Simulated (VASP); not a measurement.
These are PBE GGA, VASP's PBE PAW potentials (set 64) (plane waves; VASP) values and carry that method's errors.

Input for VASP

### POSCAR
```
HgTe(110) slab
1
    6.6559861216     0.0000000000     0.0000000000
    0.0000000000     4.7064931215     0.0000000000
    0.0000000000     0.0000000000    24.8680623767
Hg Te
4 4
Direct
  0.9605180051   0.0000000000   0.6142646660
  0.4956939423   0.5000000000   0.5671137280
  0.9956939423   0.0000000000   0.4328862720
  0.4605180051   0.5000000000   0.3857353340
  0.2733174665   0.0000000000   0.5387273889
  0.7704705862   0.5000000000   0.6527853731
  0.2704705862   0.0000000000   0.3472146269
  0.7733174665   0.5000000000   0.4612726111
```

KPOINTS:
```
Automatic mesh
0
Gamma
3 4 1
0 0 0
```

INCAR:
```
ENCUT  =  400   ! plane-wave cut-off (eV)
LCHARG  =  .FALSE.
DIPOL  =  0.5 0.5 0.5
EDIFF  =  1E-6
NELMIN  =  4
LREAL  =  .FALSE.   ! projection in real space or not
GGA  =  PE
IDIPOL  =  3
SIGMA  =  0.05   ! width (eV)
ISMEAR  =  0   ! Gaussian
LDIPOL  =  .TRUE.
SYSTEM  =  HgTe(110) slab
LORBIT  =  11
NELM  =  100   ! most electronic steps
LASPH  =  .TRUE.
PREC  =  Normal
LVHAR  =  .TRUE.
LWAVE  =  .FALSE.
LMAXMIX  =  6   ! l cut-off of mixed one-centre charges
ALGO  =  Normal
```

POTCAR, in this order: Hg Te (PBE.64 set). Program: vasp_std. Read from the step before: WAVECAR.

The resulting files:

OUTCAR:
```
 ion  position               nearest neighbor table
   1  0.961  0.000  0.614-   5 2.80   6 2.84   6 2.84
   2  0.496  0.500  0.567-   6 2.81   5 2.87   5 2.87   8 3.22
   3  0.996  0.000  0.433-   7 2.81   8 2.87   8 2.87   5 3.22
   4  0.461  0.500  0.386-   8 2.80   7 2.84   7 2.84
   5  0.273  0.000  0.539-   1 2.80   2 2.87   2 2.87   3 3.22
   6  0.770  0.500  0.653-   2 2.81   1 2.84   1 2.84
   7  0.270  0.000  0.347-   3 2.81   4 2.84   4 2.84
   8  0.773  0.500  0.461-   4 2.80   3 2.87   3 2.87   2 3.22
  LATTYP: Found a simple orthorhombic cell.
 ALAT       =     4.7064931215
 B/A-ratio  =     1.4142135024
 C/A-ratio  =     5.2837774825
 Subroutine PRICEL returns:
 Original cell was already a primitive cell.
 Subroutine GETGRP returns: Found  4 space group operations
The static configuration has the point symmetry C_1h.
 The point group associated with its full space group is C_2v.
The dynamic configuration has the point symmetry C_1h.
 Subroutine INISYM returns: Found  4 space group operations
 Subroutine IBZKPT returns following result:
 Found      6 irreducible k-points:

 Following reciprocal coordinates:
            Coordinates               Weight
...
```

### OSZICAR
```
       N       E                     dE             d eps       ncg     rms          rms(c)
DAV:   1    -0.141335715486E+02   -0.14134E+02   -0.37194E-05   582   0.265E-02    0.107E-02
DAV:   2    -0.141335673374E+02    0.42112E-05   -0.12845E-05   409   0.188E-02    0.377E-03
DAV:   3    -0.141335671670E+02    0.17041E-06   -0.31375E-06   439   0.629E-03    0.292E-03
DAV:   4    -0.141335672017E+02   -0.34659E-07   -0.25321E-07   276   0.286E-03
   1 F= -.14133567E+02 E0= -.14133567E+02  d E =-.208700E-12
```

OUTCAR:
```
------------------------ aborting loop because EDIFF is reached ----------------------------------------
  FORCE on cell =-STRESS in cart. coord.  units (eV):
  Direction    XX          YY          ZZ          XY          YZ          ZX
  --------------------------------------------------------------------------------------
  Total       -0.7099008     -2.3244830     -0.1189632      0.0000000      0.0000000      0.0000000
  in kB       -1.4600121     -4.7806305     -0.2446648      0.0000000      0.0000000      0.0000000
  external PRESSURE =      -2.1617691 kB  Pullay stress =       0.0000000 kB
  volume of cell :      779.03
      direct lattice vectors                 reciprocal lattice vectors
     6.655986122  0.000000000  0.000000000     0.150240698  0.000000000  0.000000000
     0.000000000  4.706493122  0.000000000     0.000000000  0.212472424  0.000000000
     0.000000000  0.000000000 24.868062377     0.000000000  0.000000000  0.040212220
 POSITION                                       TOTAL-FORCE (eV/Angst)
 -----------------------------------------------------------------------------------
      6.39319      0.00000     15.27557        -0.003882      0.000000      0.003137
      3.29933      2.35325     14.10302        -0.002116      0.000000      0.002321
      6.62733      0.00000     10.76504        -0.002116      0.000000     -0.002321
      3.06520      2.35325      9.59249        -0.003882      0.000000     -0.003137
      1.81920      0.00000     13.39711        -0.010821      0.000000      0.010961
      5.12824      2.35325     16.23351         0.016819      0.000000     -0.009532
      1.80025      0.00000      8.63455         0.016819      0.000000      0.009532
      5.14719      2.35325     11.47096        -0.010821      0.000000     -0.010961
 -----------------------------------------------------------------------------------
    total drift:                                0.000770      0.000000     -0.000000
  FREE ENERGIE OF THE ION-ELECTRON SYSTEM (eV)
  ---------------------------------------------------
  free  energy   TOTEN  =       -14.1335672017 eV

  energy  without entropy=      -14.1335672017  energy(sigma->0) =      -14.13356720

 total charge

# of ion       s       p       d       tot
------------------------------------------
    1        0.784   0.313   9.354  10.451
    2        0.753   0.332   9.358  10.442
    3        0.753   0.332   9.358  10.442
    4        0.784   0.313   9.354  10.451
    5        1.378   1.938   0.024   3.339
    6        1.382   1.929   0.022   3.333
    7        1.382   1.929   0.022   3.333
    8        1.378   1.938   0.024   3.339
--------------------------------------------------
tot          8.593   9.022  37.516  55.130
```
(Selected blocks of OUTCAR.)

The cell is a thin slab with vacuum, built from HgTe (zinc blende): (110) face.
